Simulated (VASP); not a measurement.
These are PBE GGA, VASP's PBE PAW potentials (set 64) (plane waves; VASP) values and carry that method's errors.

Input for VASP

### POSCAR
```
ZrS2
1
    3.5811290000     0.0000000000     0.0000000000
   -1.7905650000     3.1013490000     0.0000000000
    0.0000000000     0.0000000000    17.9473440000
Zr S
1 2
Direct
  0.0000000000   0.0000000000   0.5000000000
  0.3333330000   0.6666670000   0.5821110000
  0.6666670000   0.3333330000   0.4178890000
```

### KPOINTS
```
Regular mesh
0
Gamma
7 7 1
0 0 0
```

INCAR:
```
SYSTEM = ZrS2
PREC = Accurate
ENCUT = 300
EDIFF = 1E-6
NELM = 100
ALGO = Normal
LREAL = .FALSE.
LASPH = .TRUE.
ISMEAR = -1
SIGMA = 0.1
GGA = PE
LMAXMIX = 4
LWAVE = .FALSE.
LCHARG = .FALSE.
ISIF = 2
```

POTCAR, in this order: Zr_sv S (PBE.64 set). Program: vasp_std.

The resulting files:

File OSZICAR:
```
       N       E                     dE             d eps       ncg     rms          rms(c)
DAV:   1     0.131088777420E+03    0.13109E+03   -0.90778E+03   320   0.789E+02
DAV:   2    -0.968157920155E+01   -0.14077E+03   -0.13924E+03   328   0.225E+02
DAV:   3    -0.231548709354E+02   -0.13473E+02   -0.13458E+02   504   0.627E+01
DAV:   4    -0.233502757129E+02   -0.19540E+00   -0.19535E+00   344   0.763E+00
DAV:   5    -0.233598405816E+02   -0.95649E-02   -0.95647E-02   448   0.125E+00    0.178E+01
DAV:   6    -0.214333048237E+02    0.19265E+01   -0.79181E+00   312   0.159E+01    0.892E+00
DAV:   7    -0.213540041710E+02    0.79301E-01   -0.75729E-01   392   0.508E+00    0.310E+00
DAV:   8    -0.213584990196E+02   -0.44948E-02   -0.70773E-02   368   0.170E+00    0.853E-01
DAV:   9    -0.213561468496E+02    0.23522E-02   -0.65233E-03   400   0.599E-01    0.404E-01
DAV:  10    -0.213551816731E+02    0.96518E-03   -0.22223E-03   376   0.300E-01    0.137E-01
DAV:  11    -0.213551017485E+02    0.79925E-04   -0.11231E-04   376   0.737E-02    0.603E-02
DAV:  12    -0.213548979635E+02    0.20378E-03   -0.35100E-04   360   0.780E-02    0.231E-02
DAV:  13    -0.213550347186E+02   -0.13676E-03   -0.86852E-05   320   0.429E-02    0.150E-02
DAV:  14    -0.213551725464E+02   -0.13783E-03   -0.55627E-05   344   0.293E-02    0.227E-02
DAV:  15    -0.213552370461E+02   -0.64500E-04   -0.70521E-06   376   0.144E-02    0.118E-02
DAV:  16    -0.213552497500E+02   -0.12704E-04   -0.98866E-06   328   0.109E-02    0.167E-02
DAV:  17    -0.213552960407E+02   -0.46291E-04   -0.27797E-06   304   0.597E-03    0.297E-03
DAV:  18    -0.213553313250E+02   -0.35284E-04   -0.29841E-06   304   0.546E-03    0.606E-03
DAV:  19    -0.213553423728E+02   -0.11048E-04   -0.59760E-07   296   0.275E-03    0.148E-03
DAV:  20    -0.213553464410E+02   -0.40682E-05   -0.21570E-07   248   0.147E-03    0.442E-04
DAV:  21    -0.213553475736E+02   -0.11326E-05   -0.55624E-08   240   0.787E-04    0.393E-04
DAV:  22    -0.213553479292E+02   -0.35558E-06   -0.17471E-08   200   0.488E-04
   1 F= -.21355348E+02 E0= -.21354626E+02  d E =-.144393E-02
```

OUTCAR:
```
------------------------ aborting loop because EDIFF is reached ----------------------------------------
  FORCE on cell =-STRESS in cart. coord.  units (eV):
  Direction    XX          YY          ZZ          XY          YZ          ZX
  --------------------------------------------------------------------------------------
  Total        2.3110233      2.3110238      0.6391395     -0.0000004      0.0000000      0.0000000
  in kB       18.5756540     18.5756577      5.1373063     -0.0000030      0.0000000      0.0000000
  external PRESSURE =      14.0962060 kB  Pullay stress =       0.0000000 kB
  volume of cell :      199.33
      direct lattice vectors                 reciprocal lattice vectors
     3.581129000  0.000000000  0.000000000     0.279241546  0.161220211  0.000000000
    -1.790565000  3.101349000  0.000000000     0.000000000  0.322440332  0.000000000
     0.000000000  0.000000000 17.947344000     0.000000000  0.000000000  0.055718551
 POSITION                                       TOTAL-FORCE (eV/Angst)
 -----------------------------------------------------------------------------------
      0.00000      0.00000      8.97367        -0.000000      0.000000      0.000000
     -0.00000      2.06757     10.44735         0.000000      0.000000      0.296840
      1.79057      1.03378      7.50000        -0.000000      0.000000     -0.296840
 -----------------------------------------------------------------------------------
    total drift:                                0.000000      0.000000      0.000000
  FREE ENERGIE OF THE ION-ELECTRON SYSTEM (eV)
  ---------------------------------------------------
  free  energy   TOTEN  =       -21.3553479292 eV

  energy  without entropy=      -21.3539040011  energy(sigma->0) =      -21.35462597
```
(Selected blocks of OUTCAR.)

At this cut-off the stress carries a Pulay error, which pulls relaxed volumes low. The cell holds a wide vacuum, so values per volume refer to the whole cell.

The cell is a sheet with vacuum, built from a generated structure.
